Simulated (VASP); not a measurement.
OSZICAR of a VASP run on Mg:

**OSZICAR**
```
       N       E                     dE             d eps       ncg     rms           ort
SDA:   1    -0.929033588065E-03   -0.92903E-03    0.00000E+00     5   0.165E-06   0.000E+00
CGA:   2    -0.929128498584E-03   -0.94911E-07   -0.94859E-07     5   0.290E-07  -0.323E-07
   1 F= -.92912850E-03 E0= -.92912850E-03  d E =-.231760E-15  mag=    -0.0000
```

Q: Which electronic solver shows in the log?

A: It is steepest descent (the opening step of the all-band solvers) and then all-band conjugate gradients (ALGO = All or Conjugate). The INCAR had ALGO = All.

Q: How was spin treated?

A: Collinear spin (ISPIN = 2): the summary line carries one mag value, 0.00 μB in the cell.

Q: Can the final energy be trusted as converged?

A: The run converged. It stopped with EDIFF = 1E-6, NELM = 200 (PBE GGA, plane waves, VASP's PBE PAW potentials (set 64)). It took only two steps because it started from the orbitals of an earlier run.

The cell is a free atom in a box. The total moment is held at zero (NUPDOWN = 0), which fits the closed-shell 3s² ground state of Mg.
